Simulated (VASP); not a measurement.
SnGeTe3: relaxation of cell and atoms with PBE

Crystal: SnGeTe3.

```xyz
10
Lattice="4.1905 0.0157 -0.0032 -4.1633 7.2476 -0.0074 -0.0080 -0.0152 10.5234" Properties=species:S:1:pos:R:3 pbc="T T T"
Sn    0.0176    0.1325    3.9246
Sn    2.0655    3.4087    3.9132
Ge   -0.0132    2.4495   10.2678
Ge   -2.0826    5.9734   10.1646
Te   -0.0105    2.4133    5.6941
Te   -2.2443    5.9014    5.7536
Te    1.9852    1.2652    2.0114
Te    0.2989    4.9084    1.7876
Te   -0.2488    7.2303    8.6687
Te    1.9985    3.5796    8.6833
```

The cell was built by a generator and needn't be a form met in nature.

```yaml
Program: VASP 6.6.1
Task: relaxation of cell and atoms
Functional: PBE
Potentials_or_basis: VASP PAW PBE potentials, release 64 (Sn_d, Ge_d, Te)
Cutoff: 520 eV
k_mesh: 6 × 6 × 3
Occupations: gaussian, width 0.15 eV
Spin: no spin polarisation
Further_INCAR_settings: PREC = Normal; LREAL = Auto; ALGO = Fast; EDIFF = 1e-05; ISYM = 0; IBRION = 2; EDIFFG = -0.03; NSW = 110; ISIF = 3
```

The relaxed volume is 30.58 Å³/atom and the relaxed cell is a = 4.207 Å, b = 8.372 Å, c = 10.037 Å, α = 90.08°, β = 90.13°, γ = 120.10°. The space group after relaxing (to 0.05 Å) is Pm (No. 6), the energy gained by relaxing is 69.9 meV/atom and the ionic steps are 38. The pressure after relaxing is 0.1 GPa, the largest force after relaxing is 0.021 eV/Å and the band gap on the k mesh is none (metal or under the smearing width).

Forces on the atoms (eV/Å):
```
Sn  -0.004  0.001 -0.011
Sn  -0.021  0.000 -0.003
Ge   0.007 -0.003 -0.007
Ge   0.003 -0.009  0.009
Te  -0.014  0.007 -0.009
Te   0.001  0.007  0.007
Te   0.005  0.006  0.002
Te   0.002  0.001  0.007
Te   0.011 -0.004  0.014
Te   0.009 -0.005 -0.008
```

Step by step:
```csv
step,energy change (eV),largest force (eV/Å),pressure (GPa),volume (Å³)
1,0.0000,1.2309,-0.74,320.30
2,-0.2823,0.8196,-0.33,313.43
3,-0.4012,0.6254,0.64,305.31
4,-0.5372,0.5381,-0.09,308.41
5,-0.5731,0.4814,-0.59,310.78
6,-0.6310,0.3847,0.27,304.66
7,-0.6348,0.3690,0.55,302.87
8,-0.6709,0.1664,-0.03,305.80
9,-0.6723,0.1655,-0.11,306.37
10,-0.6835,0.1476,0.04,305.32
11,-0.6863,0.1437,0.14,304.72
12,-0.6867,0.1390,0.15,304.43
13,-0.6920,0.0783,-0.06,306.08
14,-0.6921,0.0868,-0.15,306.30
15,-0.6941,0.0966,0.12,304.96
16,-0.6942,0.0906,0.08,305.16
17,-0.6964,0.0519,0.15,305.60
18,-0.6972,0.0518,0.11,306.07
19,-0.6961,0.0550,-0.20,308.40
20,-0.6971,0.0554,0.06,307.49
21,-0.6967,0.0494,-0.38,307.96
22,-0.6970,0.0537,-0.14,307.64
23,-0.6970,0.0572,-0.21,307.60
24,-0.6971,0.0559,-0.16,307.54
25,-0.6972,0.0489,-0.07,304.74
26,-0.6948,0.0766,0.71,303.66
27,-0.6971,0.0529,0.06,304.65
28,-0.6986,0.0363,-0.01,305.73
29,-0.6986,0.0330,0.09,305.68
30,-0.6986,0.0343,0.09,305.71
31,-0.6982,0.0520,-0.32,307.26
32,-0.6987,0.0467,-0.08,306.39
33,-0.6987,0.0461,0.02,306.19
34,-0.6987,0.0387,-0.07,306.29
35,-0.6987,0.0426,0.00,306.24
36,-0.6987,0.0380,-0.01,306.26
37,-0.6987,0.0379,-0.04,306.27
38,-0.6990,0.0208,0.12,305.84
```

Final structure:
```xyz
10
Lattice="4.2071 0.0027 -0.0029 -4.2026 7.2402 -0.0086 -0.0166 -0.0131 10.0372" Properties=species:S:1:pos:R:3 pbc="T T T"
Sn   -0.0412    7.2146    3.6794
Sn    2.0776    3.5959    3.6636
Ge   -0.0710    2.3921    9.8272
Ge   -2.1669    6.0165    9.8040
Te   -0.0289    2.3955    5.4247
Te   -2.1461    6.0042    5.4248
Te    2.0561    1.1774    1.7962
Te   -0.0373    4.8072    1.7824
Te   -0.0657    7.2158    8.3101
Te    2.0339    3.5881    8.3255
```

Levels at points of the mesh, in eV from the Fermi level:
| k point | band 43 | band 44 | band 45 | band 46 | band 47 | band 48 | band 49 | band 50 |
| --- | --- | --- | --- | --- | --- | --- | --- | --- |
| (0.00, 0.00, 0.00) | -0.93 | -0.76 | -0.46 | -0.43 | 0.20 | 1.16 | 1.68 | 1.80 |
| (0.50, 0.00, 0.00) | -1.81 | -1.80 | -1.05 | -1.03 | 0.23 | 0.26 | 1.73 | 1.74 |
| (0.00, 0.50, 0.00) | -0.75 | -0.74 | -0.60 | -0.60 | 0.73 | 0.74 | 2.21 | 2.22 |
| (0.50, 0.50, 0.00) | -0.72 | -0.71 | -0.48 | -0.47 | 0.06 | 0.07 | 2.24 | 2.24 |

It took 14 min on 8 MPI ranks on Intel(R) Xeon(R) Platinum 8559C (Emerald Rapids), with other jobs on the host, peak memory 0.74 GiB a rank.

Spin-orbit coupling is left out, which matters for the levels of Te.
